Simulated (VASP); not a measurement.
Level of theory: PBE GGA, VASP's PBE PAW potentials (set 64) (plane waves; VASP 6.6.1).

A VASP calculation is set up with these files.

POSCAR:
```
Mg2Ge
6.390
  0.0000000000   0.5000000000   0.5000000000
  0.5000000000   0.0000000000   0.5000000000
  0.5000000000   0.5000000000   0.0000000000
Mg Ge
2 1
Direct
  0.2500000000   0.2500000000   0.2500000000
  0.7500000000   0.7500000000   0.7500000000
  0.0000000000   0.0000000000   0.0000000000
```

**INCAR**
```
SYSTEM  =  Mg2Ge
PREC  =  Accurate; ENCUT  =  400; LREAL  =  F
LASPH  =  T
EDIFF  =  1E-6; NELM  =  100; ALGO  =  Normal
LMAXMIX  =  4
ISMEAR  =  0; SIGMA  =  0.05
GGA  =  PE
ISIF  =  2
LWAVE  =  F; LCHARG  =  F
```

File KPOINTS:
```
Automatic
0
gamma
  7 7 7
0 0 0
```

POTCAR, in this order: Mg Ge_d (PBE.64 set). Program: vasp_std.

The run wrote:

**OSZICAR**
```
       N       E                     dE             d eps       ncg     rms          rms(c)
DAV:   1     0.739364543666E+02    0.73936E+02   -0.79713E+03   530   0.197E+03
DAV:   2     0.460412667606E+00   -0.73476E+02   -0.71122E+02   525   0.389E+02
DAV:   3    -0.856192924636E+01   -0.90223E+01   -0.87303E+01   655   0.917E+01
DAV:   4    -0.882518556689E+01   -0.26326E+00   -0.26320E+00   575   0.169E+01
DAV:   5    -0.883081065865E+01   -0.56251E-02   -0.56249E-02   673   0.272E+00    0.325E+00
DAV:   6    -0.843110095727E+01    0.39971E+00   -0.56779E-01   630   0.427E+00    0.171E+00
DAV:   7    -0.834922136978E+01    0.81880E-01   -0.28430E-01   645   0.373E+00    0.540E-01
DAV:   8    -0.835005282068E+01   -0.83145E-03   -0.17258E-02   615   0.228E+00    0.126E-01
DAV:   9    -0.834996846606E+01    0.84355E-04   -0.12219E-03   660   0.675E-01    0.257E-02
DAV:  10    -0.834998951204E+01   -0.21046E-04   -0.68069E-05   565   0.801E-02    0.111E-02
DAV:  11    -0.834999627244E+01   -0.67604E-05   -0.13673E-05   605   0.434E-02    0.302E-03
DAV:  12    -0.834999643209E+01   -0.15965E-06   -0.14645E-06   450   0.147E-02
   1 F= -.83499964E+01 E0= -.83499963E+01  d E =-.239582E-06
```

**OUTCAR**
```
------------------------ aborting loop because EDIFF is reached ----------------------------------------
  FORCE on cell =-STRESS in cart. coord.  units (eV):
  Direction    XX          YY          ZZ          XY          YZ          ZX
  --------------------------------------------------------------------------------------
  Total        0.1833316      0.1833316      0.1833316      0.0000000     -0.0000000      0.0000000
  in kB        4.5030359      4.5030359      4.5030359      0.0000000     -0.0000000      0.0000000
  external PRESSURE =       4.5030359 kB  Pullay stress =       0.0000000 kB
  volume of cell :       65.23
      direct lattice vectors                 reciprocal lattice vectors
     0.000000000  3.195000000  3.195000000    -0.156494523  0.156494523  0.156494523
     3.195000000  0.000000000  3.195000000     0.156494523 -0.156494523  0.156494523
     3.195000000  3.195000000  0.000000000     0.156494523  0.156494523 -0.156494523
  FREE ENERGIE OF THE ION-ELECTRON SYSTEM (eV)
  ---------------------------------------------------
  free  energy   TOTEN  =        -8.3499964321 eV

  energy  without entropy=       -8.3499961925  energy(sigma->0) =       -8.34999631
```
(Selected blocks of OUTCAR.)

OUTCAR:
```
 val. band max:        3.5118194367   @ k =   0.0000   0.0000   0.0000

 cond. band min:       3.7941927167   @ k =   0.4286   0.4286   0.0000


 Fermi energy:         3.6501002270

 k-point     1 :       0.0000    0.0000    0.0000
  band No.  band energies     occupation
      1     -20.1722      2.00000
      2     -20.1722      2.00000
      3     -20.1722      2.00000
      4     -20.1543      2.00000
      5     -20.1543      2.00000
      6      -6.2217      2.00000
      7       3.5118      1.99991
      8       3.5118      1.99991
      9       3.5118      1.99991
     10       4.5357      0.00000
     11       6.3240      0.00000
     12       6.3240      0.00000
     13       6.3240      0.00000

 k-point     2 :       0.1429    0.0000    0.0000
  band No.  band energies     occupation
      1     -20.1719      2.00000
      2     -20.1718      2.00000
      3     -20.1718      2.00000
      4     -20.1541      2.00000
      5     -20.1541      2.00000
      6      -6.0539      2.00000
      7       1.9207      2.00000
      8       3.3149      2.00000
      9       3.3149      2.00000
     10       5.1447      0.00000
     11       6.6606      0.00000
     12       6.6606      0.00000
     13       6.9765      0.00000

 k-point     3 :       0.2857    0.0000    0.0000
  band No.  band energies     occupation
      1     -20.1719      2.00000
      2     -20.1712      2.00000
      3     -20.1712      2.00000
      4     -20.1538      2.00000
      5     -20.1538      2.00000
      6      -5.5985      2.00000
      7       0.0919      2.00000
      8       2.9938      2.00000
      9       2.9938      2.00000
     10       4.8030      0.00000
     11       6.6769      0.00000
     12       6.6769      0.00000
     13       8.5697      0.00000

 k-point     4 :       0.4286    0.0000    0.0000
  band No.  band energies     occupation
      1     -20.1717      2.00000
      2     -20.1709      2.00000
      3     -20.1709      2.00000
...
```

The compound is Mg2Ge in the antifluorite structure. The cell was not relaxed at this level.
